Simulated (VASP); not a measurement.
A run of VASP 6.6.1:

The input INCAR:

```
PREC = Accurate
ENCUT = 520
EDIFF = 1E-6
ISMEAR = 1
SIGMA = 0.0293
LREAL = F
LASPH = T
NELM = 100
ALGO = Normal
ISIF = 2
LWAVE = F
LCHARG = F
GGA = PE
NBANDS = 34
```

The input KPOINTS:

```
Automatic mesh
0
Gamma
  5 5 5
```

The input POSCAR:

```
LaPb3
1.0
    4.8339960000      0.0000000000      0.0000000000
    0.0000000000      4.8339960000      0.0000000000
    0.0000000000      0.0000000000      4.8339960000
Pb La
3 1
Direct
    0.0000000000      0.5000000000      0.5000000000
    0.5000000000      0.0000000000      0.5000000000
    0.5000000000      0.5000000000      0.0000000000
    0.0000000000      0.0000000000      0.0000000000
```

Potentials or basis: VASP PAW PBE potentials, release 64 (Pb_d, La).

Launch:

```sh
$ cat potpaw_PBE.64/Pb_d/POTCAR potpaw_PBE.64/La/POTCAR > POTCAR
$ mpirun -np 1 vasp_std > vasp.out
```

Hardware: 1 thread of Intel(R) Xeon(R) Platinum 8259CL CPU @ 2.50GHz (Skylake/Cascade Lake) (shared host).

Task: How long does it take, and how much memory?

Result: Run time: 46 s on 1 thread of Intel(R) Xeon(R) Platinum 8259CL CPU @ 2.50GHz (Skylake/Cascade Lake), on a shared host, peak memory 0.22 GiB. Counts: scf iterations 14, k points 10.
